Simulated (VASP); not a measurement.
VASP runs on NaI (rock salt) share one base input (PBE GGA, plane waves, VASP's PBE PAW potentials (set 64)) and change the settings named in each case.

### INCAR
```
ALGO = Normal
EDIFF = 1E-7
ENCUT = 550
GGA = PE
ISIF = 2
ISMEAR = 0
LASPH = .True.
LCHARG = .False.
LMAXMIX = 4
LREAL = .False.
LWAVE = .False.
NELM = 100
PREC = Accurate
SIGMA = 0.05
SYSTEM = NaI
```

File POSCAR:
```
NaI
4.5749810
  0.0000000000   0.7071067618   0.7071067618
  0.7071067618   0.0000000000   0.7071067618
  0.7071067618   0.7071067618   0.0000000000
Na I
1 1
Direct
  0.0000000000   0.0000000000   0.0000000000
  0.5000000000   0.5000000000   0.5000000000
```

**KPOINTS**
```
Automatic mesh
0
Gamma
6 6 6
0 0 0
```

POTCAR, in this order: Na_pv I (PBE.64 set). Program: vasp_std.

| change | electronic steps |
|---|---|
| base run | 13 |
| LOPTICS = .TRUE., NBANDS = 8, NEDOS = 601 | 13 |
| LOPTICS = .TRUE., NBANDS = 9, NEDOS = 601 | 13 |
| LOPTICS = .TRUE., NBANDS = 11, NEDOS = 601 | 13 |
| LOPTICS = .TRUE., NBANDS = 15, NEDOS = 601 | 13 |
| LOPTICS = .TRUE., NBANDS = 23, NEDOS = 601 | 13 |
| LOPTICS = .TRUE., NBANDS = 39, NEDOS = 601 | 13 |
| LOPTICS = .TRUE., NBANDS = 71, NEDOS = 601 | 12 |
| LOPTICS = .TRUE., NBANDS = 135, NEDOS = 601 | 13 |

The compound is NaI in the rock salt structure. The cell was not relaxed at this level.
